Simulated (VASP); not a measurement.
Gap of ZnSe–ZnS alloys in 16-atom cells, x being the share of ZnS; each cell is relaxed with PBE and its gap taken from mBJ (TB09) in VASP (PAW), on the k-mesh of the cell's folded zone, which can miss an indirect minimum and then reads high; PBE's lattice is too wide, which lowers direct gaps. Up to two random arrangements are averaged for each x, so ordering effects are part of the numbers. Spin-orbit coupling is left out.

| x | gap (eV) |
|---|---|
| 0 | 2.655 |
| 0.125 | 2.704 |
| 0.25 | 2.813 |
| 0.375 | 2.840 |
| 0.5 | 2.930 |
| 0.625 | 3.033 |
| 0.75 | 3.127 |
| 1 | 3.627 |

Q: Fit E(x) = (1 − x)E(0) + xE(1) − b x(1 − x) and predict the gap at x = 0.875.

A: Least squares over the inner rows gives b = 0.87 eV, and so 3.506 − 0.87 × 0.1094 = 3.41 eV. The run gave 3.39 eV, -0.02 eV from the curve.

Runs of the series that failed, ran out of time, didn't relax or are held back are left out.
